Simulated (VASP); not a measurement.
VASP runs on PtS2 (space group P-3m1) share one base input (PBE GGA, plane waves, VASP's PBE PAW potentials (set 64)) and change the settings named in each case.

**INCAR**
```
LREAL=.FALSE.   # projection in real space or not
PREC=Accurate
ENCUT=300   # plane-wave cut-off (eV)
LCHARG=.FALSE.
EDIFF=1E-6   # SCF stop (eV)
ALGO=Normal   # blocked Davidson
LWAVE=.FALSE.
GGA=PE   # PBE
LASPH=.TRUE.   # aspherical one-centre terms
NELM=100   # most electronic steps
ISIF=2
ISMEAR=-1   # Fermi-Dirac
SYSTEM=PtS2
SIGMA=0.05
LMAXMIX=6   # l cut-off of mixed one-centre charges
```

POSCAR:
```
PtS2
1
    3.5047360000     0.0000000000     0.0000000000
   -1.7523680000     3.0351900000     0.0000000000
    0.0000000000     0.0000000000     5.5276660000
Pt S
1 2
Direct
  0.0000000000   0.0000000000   0.0000000000
  0.6666670000   0.3333330000   0.7796600000
  0.3333330000   0.6666670000   0.2203400000
```

File KPOINTS:
```
Automatic mesh
0
Gamma
6 6 3
0 0 0
```

POTCAR, in this order: Pt S (PBE.64 set). Program: vasp_std.

| change | E(σ→0) (eV/atom) | pressure (GPa) | largest force (eV/Å) |
|---|---|---|---|
| base run | -5.1258 | 6.70 | 0.560 |
| GGA removed, POTCAR Pt S (LDA.64 set) | -6.0360 | -0.14 | 0.087 |
| GGA_COMPAT = .FALSE., LNONCOLLINEAR = .TRUE., LSORBIT = .TRUE., MAGMOM = 0.0 0.0 0.0 0.0 0.0 0.0 0.0 0.0 0.0, program vasp_ncl | -5.2542 | 6.86 | 0.596 |
| KPOINTS 1×1×1 Γ-centred mesh | -3.3478 | 9.85 | 0.393 |
 Energies of different potentials or functionals have different zeros.  Unless said otherwise, spin-orbit coupling is left out, though it shifts the bands of the heavy elements here. At 300 eV the pressure can carry a Pulay error.

Left out are runs that ran out of time, are held back, or changed the cell or the kind of run, fixed moments of cells without a moment, rows past the twelfth, gaps on odd meshes, pressures of charged cells and columns that move by less than the noise.

The structure comes from a computed database's PtS2 entry; how it stands against other phases isn't given here. The cell was not relaxed at this level, forces remain on its atoms, its lattice was scaled by up to 2.5 %.
